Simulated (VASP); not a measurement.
All values below come from PBE GGA with D3 dispersion (zero damping), VASP's PBE PAW potentials (set 64) (plane waves; VASP).

VASP ran on this input.

KPOINTS:
```
k-points along high-symmetry lines
10
Line-mode
Reciprocal
  0.000000   0.000000   0.000000 ! GAMMA
  0.000000   0.500000   0.000000 ! M

  0.000000   0.500000   0.000000 ! M
 -0.333333   0.666667   0.000000 ! K

 -0.333333   0.666667   0.000000 ! K
  0.000000   0.000000   0.000000 ! GAMMA

  0.000000   0.000000   0.000000 ! GAMMA
  0.000000   0.000000   0.500000 ! A

  0.000000   0.000000   0.500000 ! A
  0.000000   0.500000   0.500000 ! L

  0.000000   0.500000   0.500000 ! L
 -0.333333   0.666667   0.500000 ! H

 -0.333333   0.666667   0.500000 ! H
  0.000000   0.000000   0.500000 ! A

  0.000000   0.500000   0.500000 ! L
  0.000000   0.500000   0.000000 ! M

 -0.333333   0.666667   0.500000 ! H
 -0.333333   0.666667   0.000000 ! K
```

POSCAR:
```
Er
1
    1.7687431926    -3.0635526461     0.0000000000
    1.7687431926     3.0635526461     0.0000000000
    0.0000000000     0.0000000000     5.4334008772
Er
2
Direct
  0.3333330000   0.6666670000   0.2500000000
  0.6666670000   0.3333330000   0.7500000000
```

INCAR:
```
! general
SYSTEM  = Er
PREC    = Accurate
ENCUT   = 520   ! plane-wave cut-off (eV)
LREAL   = .FALSE.
LASPH   = .TRUE.   ! aspherical one-centre terms
ICHARG  = 11   ! fixed density

! electronic loop
EDIFF   = 1E-7   ! SCF stop (eV)
NELM    = 100   ! most electronic steps
ALGO    = Normal   ! blocked Davidson
LMAXMIX = 6

! smearing
ISMEAR  = 0
SIGMA   = 0.05   ! width (eV)

! functional
GGA     = PE   ! PBE
IVDW    = 11   ! D3, zero damping

! output
LWAVE   = .FALSE.
LCHARG  = .FALSE.
LORBIT  = 11   ! lm-projected
```

POTCAR, in this order: Er_3 (PBE.64 set). Program: vasp_std. Read from the step before: CHGCAR.

The run wrote:

**OUTCAR**
```
 ion  position               nearest neighbor table
   1  0.333  0.667  0.250-   2 3.40   2 3.40   2 3.40   2 3.40   2 3.40   2 3.40
   2  0.667  0.333  0.750-   1 3.40   1 3.40   1 3.40   1 3.40   1 3.40   1 3.40
  LATTYP: Found a hexagonal cell.
 ALAT       =     3.5374860137
 C/A-ratio  =     1.5359497836
 Subroutine PRICEL returns:
 Original cell was already a primitive cell.
 Subroutine GETGRP returns: Found 24 space group operations
The static configuration has the point symmetry D_3d.
 The point group associated with its full space group is D_6h.
The dynamic configuration has the point symmetry D_3d.
 Subroutine INISYM returns: Found 24 space group operations
   k-points           NKPTS =     90   k-points in BZ     NKDIM =     90   number of bands    NBANDS=     13
   number of dos      NEDOS =    301   number of ions     NIONS =      2
   total plane-waves  NPLWV =  31360
   dimension x,y,z NGX =    28 NGY =   28 NGZ =   40
   dimension x,y,z NGXF=    56 NGYF=   56 NGZF=   80
   ions per type =               2
   PREC   = accura    normal or accurate (medium, high low for compatibility)
   ISTART =      0    job   : 0-new  1-cont  2-samecut
   ICHARG =     11    charge: 1-file 2-atom 10-const
   ISPIN  =      1    spin polarized calculation?
   LNONCOLLINEAR =      F non collinear calculations
   LSORBIT =      F    spin-orbit coupling
...
```

**OSZICAR**
```
       N       E                     dE             d eps       ncg     rms          rms(c)
DAV:   1     0.500387744301E+02    0.50039E+02   -0.86824E+03  3878   0.137E+03
DAV:   2    -0.622246318405E+01   -0.56261E+02   -0.54452E+02  3905   0.559E+02
DAV:   3    -0.913249440833E+01   -0.29100E+01   -0.26817E+01  4185   0.677E+01
DAV:   4    -0.927971665410E+01   -0.14722E+00   -0.13964E+00  4201   0.105E+01
DAV:   5    -0.928609390672E+01   -0.63773E-02   -0.62288E-02  4072   0.221E+00
DAV:   6    -0.928638723251E+01   -0.29333E-03   -0.29274E-03  3959   0.390E-01
DAV:   7    -0.928640101676E+01   -0.13784E-04   -0.13781E-04  4019   0.912E-02
DAV:   8    -0.928640199775E+01   -0.98100E-06   -0.98096E-06  3384   0.206E-02
DAV:   9    -0.928640206735E+01   -0.69594E-07   -0.70001E-07  2699   0.589E-03
   1 F= -.99073570E+01 E0= -.99049167E+01  d E =-.488053E-02
```

**OUTCAR**
```
 val. band max:        3.1958012718   @ k =   0.0000   0.5000   0.4444

 cond. band min:       3.2858210406   @ k =   0.0000   0.3333   0.0000



 k-point     1 :       0.0000    0.0000    0.0000
  band No.  band energies     occupation
      1     -21.7746      2.00000
      2     -21.1942      2.00000
      3     -21.1942      2.00000
      4     -21.0716      2.00000
      5     -21.0716      2.00000
      6     -21.0106      2.00000
      7      -2.3823      2.00000
      8       0.9000      2.00000
      9       4.4876      0.00000
     10       5.1404      0.00000
     11       5.1432      0.00000
     12       5.7433      0.00000
     13       5.9441      0.00000

 k-point     2 :       0.0000    0.0556    0.0000
  band No.  band energies     occupation
      1     -21.7678      2.00000
      2     -21.2071      2.00000
      3     -21.1989      2.00000
      4     -21.0855      2.00000
      5     -21.0731      2.00000
      6     -21.0142      2.00000
      7      -2.3060      2.00000
      8       0.9738      2.00000
      9       4.3967      0.00000
     10       4.9246      0.00000
     11       5.2135      0.00000
     12       5.8536      0.00000
     13       6.0194      0.00000

 k-point     3 :       0.0000    0.1111    0.0000
  band No.  band energies     occupation
      1     -21.7479      2.00000
      2     -21.2442      2.00000
      3     -21.2121      2.00000
      4     -21.1251      2.00000
      5     -21.0774      2.00000
      6     -21.0248      2.00000
      7      -2.0814      2.00000
      8       1.1861      2.00000
      9       4.1448      0.00000
     10       4.5163      0.00000
     11       5.4302      0.00000
     12       5.5969      0.00000
     13       6.0194      0.00000

 k-point     4 :       0.0000    0.1667    0.0000
  band No.  band energies     occupation
      1     -21.7159      2.00000
      2     -21.3014      2.00000
      3     -21.2317      2.00000
      4     -21.1843      2.00000
...
```

The 4f electrons are frozen in the core of the lanthanide potential, so 4f levels and their magnetism are missing. Er is a metal: bands cross the Fermi level, so the difference between the "val. band max" and "cond. band min" in the log is not a band gap. The density is held fixed in this step, so its total energy and stress have no physical meaning.

The crystal is elemental Er in the hcp structure. It was relaxed first.
